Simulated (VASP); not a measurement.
# CdSe: band edges against strain on one scale

CdSe, interface, 64 atoms in the cell. PBE, strained superlattice; PAW potentials Cd, Se (PBE set).

Units of each material: 4; Strain of each half: 0.01.

## Input

INCAR.step1:
```
SYSTEM = CdSe
ALGO = Normal ; EDIFF = 1E-7
EDIFFG = -0.005 ; ENCUT = 420
IBRION = 2 ; ISIF = 3
ISMEAR = 0 ; KPAR = 4
LASPH = .TRUE. ; LCHARG = .FALSE.
LREAL = .FALSE. ; LWAVE = .FALSE.
NELM = 100 ; NSW = 30
PREC = Accurate ; SIGMA = 0.05
```

INCAR.step2:
```
SYSTEM = CdSe
ALGO = Normal ; EDIFF = 1E-6
ENCUT = 350 ; ISMEAR = 0
KPAR = 4 ; LASPH = .TRUE.
LCHARG = .FALSE. ; LREAL = .FALSE.
LVHAR = .TRUE. ; LWAVE = .FALSE.
NELM = 100 ; PREC = Accurate
SIGMA = 0.05
```

INCAR.step4, as INCAR.step2 but for:
```
+ NCORE = 2
```

KPOINTS.step1:
```
k-points
0
Gamma
  6 6 3
```

KPOINTS.step2:
```
k-points
0
Gamma
  4 6 4
```

KPOINTS.step4:
```
k-points
0
Gamma
  4 6 1
```

POSCAR.step1:
```
CdSe
1.0
    4.3000000000      0.0000000000      0.0000000000
   -2.1500000000      3.7239092400      0.0000000000
    0.0000000000      0.0000000000      7.0200000000
Cd Se
2 2
Direct
    0.6666666700      0.3333333300      0.5000000000
    0.3333333300      0.6666666700      0.0000000000
    0.6666666700      0.3333333300      0.8850000000
    0.3333333300      0.6666666700      0.3850000000
```

POSCAR.step2:
```
CdSe
1.0
    7.1513679068      0.0000000000      0.0000000000
    0.0000000000      4.3794375392      0.0000000000
    0.0000000000      0.0000000000      7.5095542510
Cd Se
4 4
Direct
    0.5046713340      0.5000000050      0.1666666650
    0.0046713340      0.0000000000      0.3333333350
    0.5046713340      0.0000000050      0.6666666650
    0.0046713340      0.4999999950      0.8333333350
    0.8803286660      0.5000000050      0.1666666650
    0.3803286660      0.0000000000      0.3333333350
    0.8803286660      0.0000000050      0.6666666650
    0.3803286660      0.4999999950      0.8333333350
```

POSCAR.step3:
```
CdSe
1.0
    7.1513679068      0.0000000000      0.0000000000
    0.0000000000      4.3794375392      0.0000000000
    0.0000000000      0.0000000000      7.6612624176
Cd Se
4 4
Direct
    0.5046713340      0.5000000050      0.1666666650
    0.0046713340      0.0000000000      0.3333333350
    0.5046713340      0.0000000050      0.6666666650
    0.0046713340      0.4999999950      0.8333333350
    0.8803286660      0.5000000050      0.1666666650
    0.3803286660      0.0000000000      0.3333333350
    0.8803286660      0.0000000050      0.6666666650
    0.3803286660      0.4999999950      0.8333333350
```

POSCAR.step4:
```
CdSe
1.0
    7.1513679068      0.0000000000      0.0000000000
    0.0000000000      4.3794375392      0.0000000000
    0.0000000000      0.0000000000     60.6832666744
Cd Se
32 32
Direct
    0.5046713340      0.5000000050      0.0206250000
    0.0046713340      0.0000000000      0.0412500000
    0.5046713340      0.0000000050      0.0825000000
    0.0046713340      0.4999999950      0.1031250000
    0.5046713340      0.5000000050      0.1443750000
    0.0046713340      0.0000000000      0.1650000000
    0.5046713340      0.0000000050      0.2062500000
    0.0046713340      0.4999999950      0.2268750000
    0.5046713340      0.5000000050      0.2681250000
    0.0046713340      0.0000000000      0.2887500000
    0.5046713340      0.0000000050      0.3300000000
    0.0046713340      0.4999999950      0.3506250000
    0.5046713340      0.5000000050      0.3918750000
    0.0046713340      0.0000000000      0.4125000000
    0.5046713340      0.0000000050      0.4537500000
    0.0046713340      0.4999999950      0.4743750000
    0.5046713340      0.5000000050      0.5160416660
    0.0046713340      0.0000000000      0.5370833340
    0.5046713340      0.0000000050      0.5791666660
    0.0046713340      0.4999999950      0.6002083340
    0.5046713340      0.5000000050      0.6422916660
    0.0046713340      0.0000000000      0.6633333340
    0.5046713340      0.0000000050      0.7054166660
    0.0046713340      0.4999999950      0.7264583340
    0.5046713340      0.5000000050      0.7685416660
    0.0046713340      0.0000000000      0.7895833340
    0.5046713340      0.0000000050      0.8316666660
    0.0046713340      0.4999999950      0.8527083340
    0.5046713340      0.5000000050      0.8947916660
    0.0046713340      0.0000000000      0.9158333340
    0.5046713340      0.0000000050      0.9579166660
    0.0046713340      0.4999999950      0.9789583340
    0.8803286660      0.5000000050      0.0206250000
    0.3803286660      0.0000000000      0.0412500000
    0.8803286660      0.0000000050      0.0825000000
    0.3803286660      0.4999999950      0.1031250000
    0.8803286660      0.5000000050      0.1443750000
    0.3803286660      0.0000000000      0.1650000000
    0.8803286660      0.0000000050      0.2062500000
    0.3803286660      0.4999999950      0.2268750000
    0.8803286660      0.5000000050      0.2681250000
    0.3803286660      0.0000000000      0.2887500000
    0.8803286660      0.0000000050      0.3300000000
    0.3803286660      0.4999999950      0.3506250000
    0.8803286660      0.5000000050      0.3918750000
    0.3803286660      0.0000000000      0.4125000000
    0.8803286660      0.0000000050      0.4537500000
    0.3803286660      0.4999999950      0.4743750000
    0.8803286660      0.5000000050      0.5160416660
    0.3803286660      0.0000000000      0.5370833340
    0.8803286660      0.0000000050      0.5791666660
    0.3803286660      0.4999999950      0.6002083340
    0.8803286660      0.5000000050      0.6422916660
    0.3803286660      0.0000000000      0.6633333340
    0.8803286660      0.0000000050      0.7054166660
    0.3803286660      0.4999999950      0.7264583340
    0.8803286660      0.5000000050      0.7685416660
    0.3803286660      0.0000000000      0.7895833340
    0.8803286660      0.0000000050      0.8316666660
    0.3803286660      0.4999999950      0.8527083340
    0.8803286660      0.5000000050      0.8947916660
    0.3803286660      0.0000000000      0.9158333340
    0.8803286660      0.0000000050      0.9579166660
    0.3803286660      0.4999999950      0.9789583340
```

Commands (each step's output is kept before the next begins):
```
cat potpaw_PBE.64/Cd/POTCAR potpaw_PBE.64/Se/POTCAR > POTCAR
cp INCAR.step1 INCAR
cp KPOINTS.step1 KPOINTS
cp POSCAR.step1 POSCAR
mpirun -np 8 vasp_std > vasp.out
rm WAVECAR CHG
cp INCAR.step2 INCAR
cp KPOINTS.step2 KPOINTS
cp POSCAR.step2 POSCAR
mpirun -np 8 vasp_std > vasp.out
rm WAVECAR CHG
cp POSCAR.step3 POSCAR
mpirun -np 8 vasp_std > vasp.out
rm WAVECAR CHG
cp INCAR.step4 INCAR
cp KPOINTS.step4 KPOINTS
cp POSCAR.step4 POSCAR
mpirun -np 8 vasp_std > vasp.out
```

## Result

- Valence top per relative strain along the stack (eV): 0.07
- Conduction bottom per relative strain (eV): -1.73
- Valence top by core potentials (eV): 0.06

Limits: the edges are the highest filled and the lowest empty level on the mesh run, without spin-orbit coupling; the atoms keep their relative places in the strained layers; where strain splits an edge, another branch can lead in the pressed half than in the stretched one.

VASP 6.6.1 took 1313 s on 8 cores (Intel Xeon 6975P-C (Granite Rapids)), a shared host.
